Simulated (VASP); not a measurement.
Input of a VASP 6.6.1 run:

Contents of INCAR:

```
SYSTEM = Si37PO30
PREC     = Accurate       ! precision mode
ENCUT    = 400            ! plane-wave cutoff, eV
EDIFF    = 1E-6           ! SCF threshold, eV
ISMEAR   = 0              ! smearing method
SIGMA    = 0.02           ! smearing width, eV
LREAL    = .False.        ! projectors in reciprocal space
LASPH    = .True.         ! aspherical terms in the spheres
NELM     = 100            ! most SCF steps
ALGO     = Normal         ! electronic algorithm
ISIF     = 2              ! what is computed and relaxed
LWAVE    = .False.        ! write WAVECAR
LCHARG   = .False.        ! write CHGCAR
GGA      = PE             ! functional
NELECT   = 332
```

The input KPOINTS:

```
Automatic mesh
0
Gamma
  2 2 1
  0 0 0
```

POSCAR

```
Si37PO30
1.0
    7.6799969400      0.0000352300      0.0068515500
    0.0000352300      7.6795939000     -0.0789777700
    0.0173134200     -3.8655216700     19.4891854700
P Si O
1 37 30
Direct
    0.0125601000      0.8399046100      0.5864904600
    0.3279103400      0.2377303700      0.0250998800
    0.1709329600      0.7659116300      0.0197232600
    0.7291293000      0.2427706800      0.0057920900
    0.7856863000      0.7178535700      0.0081065800
    0.2509378100      0.5132896600      0.9386390900
    0.2465874400      0.0236059800      0.9273508900
    0.7487396100      0.4489364500      0.9321915400
    0.7650480600      0.9534853100      0.9405056400
    0.4984759300      0.4477038600      0.8653605300
    0.5071008600      0.9281282700      0.8694787800
    0.0017974500      0.4352757100      0.8652516800
    0.9954331200      0.9628122600      0.8583371900
    0.5029286600      0.6523039100      0.7915390500
    0.4924134600      0.1528522900      0.8010983400
    0.0050920500      0.6621046600      0.7992778300
    0.9892001300      0.1624827800      0.7852228900
    0.7604855800      0.6277524900      0.7251655300
    0.7288522800      0.1167650800      0.7226381300
    0.2454119600      0.6086149200      0.7247152700
    0.2545963700      0.1212912900      0.7240824600
    0.7465224200      0.8297287800      0.6480352900
    0.7462061500      0.3389420000      0.6591803800
    0.2479007600      0.8311261300      0.6604795200
    0.2520428100      0.3252213800      0.6474985800
    0.9850316200      0.2504935000      0.5864928300
    0.4824693800      0.7509492700      0.5856434300
    0.5138718300      0.3425979000      0.5840237600
    0.0188501800      0.2915567000      0.1225097000
    0.4868627000      0.7996969600      0.1216325200
    0.2476097000      0.5956491500      0.2108289500
    0.7481342100      0.0934448800      0.2077964900
    0.4991337900      0.3903045700      0.2971805800
    0.9979728400      0.8937148400      0.2975111900
    0.7485980600      0.6881079700      0.3853394100
    0.2482435300      0.1892618800      0.3854156600
    0.9993615200      0.4858237500      0.4733142700
    0.4979832900      0.9866406900      0.4729106700
    0.2759761700      0.4331614000      0.0109652900
    0.1282349700      0.9232121200      0.9795560200
    0.0843556000      0.4819673500      0.1692678500
    0.9085816600      0.1639267400      0.1646199200
    0.5880144000      0.9754037200      0.1654290200
    0.4103321900      0.6630906200      0.1680304300
    0.3426235500      0.4646694600      0.2548980900
    0.1541342100      0.7752197800      0.2543496700
    0.8448575400      0.9651497500      0.2526513100
    0.6510236800      0.2706393900      0.2515511100
    0.5965621600      0.5670839100      0.3411227100
    0.4046592900      0.2589216400      0.3416247800
    0.0925126200      0.0722371700      0.3417713100
    0.9021812800      0.7627191300      0.3417125900
    0.8412058900      0.5500745800      0.4283865600
    0.6543419100      0.8714785900      0.4279141600
    0.3385347800      0.0497878000      0.4283642400
    0.1577529800      0.3748262100      0.4280076600
    0.2035168300      0.2035857500      0.0891076300
    0.8830767900      0.3204993900      0.0622113200
    0.6317370500      0.7082239900      0.0653264900
    0.3147122200      0.8438503600      0.0793489100
    0.5365273900      0.2407143200      0.0457807200
    0.9760977400      0.7283683500      0.0498773600
    0.0631764200      0.6732325100      0.5221250300
    0.9357747800      0.3495961000      0.5221137900
    0.9998354000      0.0302031300      0.5580078900
    0.5657627600      0.1748044100      0.5201849300
    0.4320439400      0.8547804400      0.5229086700
    0.4955657800      0.5314481400      0.5549410500
```

Potentials or basis: VASP PAW PBE potentials, release 64 (P, Si, O).

Launch:

```bash
$ cat potpaw_PBE.64/P/POTCAR potpaw_PBE.64/Si/POTCAR potpaw_PBE.64/O/POTCAR > POTCAR
$ mpirun -np 1 vasp_std > vasp.out
```

Task: Estimate the band gap on the k mesh.

Result: 0.66 eV, indirect (least direct gap 0.70 eV).

Task: Predict the largest force.

Result: 2.790 eV/Å.

Forces on the atoms (eV/Å):
```
P    0.186  0.246 -0.966
Si  -0.033 -0.118  0.501
Si   0.098  0.050  0.514
Si   0.046  0.007  0.420
Si  -0.105 -0.020  0.401
Si  -0.052 -0.051  0.171
Si  -0.125 -0.024  0.056
Si   0.052 -0.006 -0.057
Si   0.028 -0.012 -0.032
Si   0.029 -0.056 -0.047
Si   0.035 -0.008  0.028
Si  -0.015 -0.024 -0.047
Si   0.002 -0.018  0.053
Si  -0.019  0.292 -0.059
Si   0.011 -0.233 -0.033
Si  -0.013  0.076  0.056
Si   0.000 -0.049  0.053
Si   0.309 -0.199  0.010
Si   0.211  0.218  0.011
Si  -0.289 -0.260 -0.008
Si  -0.222  0.215 -0.027
Si  -0.056  0.057  0.124
Si  -0.054 -0.058 -0.108
Si   0.045  0.192 -0.028
Si   0.062 -0.044 -0.095
Si  -0.078  1.080  0.409
Si   0.021 -0.093 -0.966
Si   0.047 -0.221 -0.210
Si  -0.029 -0.018  0.524
Si   0.015  0.014  0.543
Si   0.008  0.006  0.129
Si  -0.003  0.011  0.129
Si   0.001 -0.017 -0.278
Si   0.002  0.019 -0.301
Si  -0.153  0.135 -0.715
Si   0.139 -0.145 -0.660
Si  -0.523 -1.037 -1.587
Si   0.039  0.174 -0.743
O   -0.029  0.212 -0.354
O    0.039  0.138 -0.271
O   -0.029 -0.076 -0.157
O    0.057  0.076 -0.168
O   -0.054 -0.083 -0.171
O    0.038  0.070 -0.161
O    0.026 -0.008  0.040
O   -0.034  0.012  0.044
O    0.037 -0.017  0.044
O   -0.028  0.010  0.038
O    0.146  0.088  0.246
O   -0.134 -0.075  0.230
O    0.099  0.120  0.248
O   -0.097 -0.120  0.258
O    0.399 -0.145  0.592
O   -0.100  0.070  0.349
O    0.084 -0.117  0.322
O   -0.298  0.406  0.550
O    0.170 -0.009 -0.342
O   -0.245  0.000 -0.442
O    0.232 -0.015 -0.418
O   -0.190 -0.034 -0.359
O    0.065 -0.009 -0.240
O   -0.032 -0.036 -0.240
O    0.068  2.023  1.920
O    0.076 -0.039  0.299
O    0.201 -2.633 -0.023
O    0.029  0.121  0.312
O   -0.086 -0.298  0.494
O   -0.024  0.284  0.195
```

Caveat: the cell is charged against a uniform background, so pressure and absolute levels hang on convention. Expect the measured gap to be larger: semilocal functionals such as PBE lack the derivative discontinuity.

Timing: the PBE single point behind this (68 atoms in its input) took 33 min (wall time) on one MPI rank of Intel Xeon Platinum 8559C (Emerald Rapids). The host was shared with other jobs.
